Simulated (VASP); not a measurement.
Calculation: PBEsol GGA, VASP's PBE PAW potentials (set 64) (plane waves; VASP).

VASP ran on this input.

KPOINTS:
```
Automatic mesh
0
Gamma
12 12 1
0 0 0
```

File POSCAR:
```
PtTe2 monolayer
1
    3.9659496485    -0.0000000000    -0.0000000000
   -1.9829748242     3.4346128053     0.0000000000
   -0.0000000000     0.0000000000    19.0329962955
Te Pt
2 1
Direct
  0.6666670000   0.3333330000   0.4276819073
  0.3333330000   0.6666670000   0.5723180927
  0.0000000000   0.0000000000   0.5000000000
```

### INCAR
```
SYSTEM=PtTe2 monolayer
PREC=Normal; ENCUT=400; LREAL=.False.
LASPH=.True.
EDIFF=1E-6; NELM=100; NELMIN=4
ALGO=Normal; LMAXMIX=6
ISMEAR=1; SIGMA=0.1
GGA=PS
LWAVE=.False.; LCHARG=.False.; LORBIT=11
LVHAR=.True.
```

POTCAR, in this order: Te Pt (PBE.64 set). Program: vasp_std. Read from the step before: WAVECAR.

Task: Predict the energy per atom (σ→0).

Result: 
energy per atom (σ→0): -4.992 eV/atom

OSZICAR:
```
       N       E                     dE             d eps       ncg     rms          rms(c)
DAV:   1    -0.149756955097E+02   -0.14976E+02   -0.67404E-03   633   0.147E+00    0.287E-02
DAV:   2    -0.149756862575E+02    0.92522E-05   -0.31684E-05   703   0.542E-02    0.102E-02
DAV:   3    -0.149756858875E+02    0.36998E-06   -0.25693E-06   728   0.167E-02    0.370E-03
DAV:   4    -0.149756873812E+02   -0.14937E-05   -0.10441E-06   600   0.690E-03    0.390E-03
DAV:   5    -0.149756880825E+02   -0.70132E-06   -0.22860E-07   586   0.411E-03
   1 F= -.14975688E+02 E0= -.14975824E+02  d E =0.409167E-03
```

The cell is a sheet with vacuum, built from PtTe2 (1T layered).
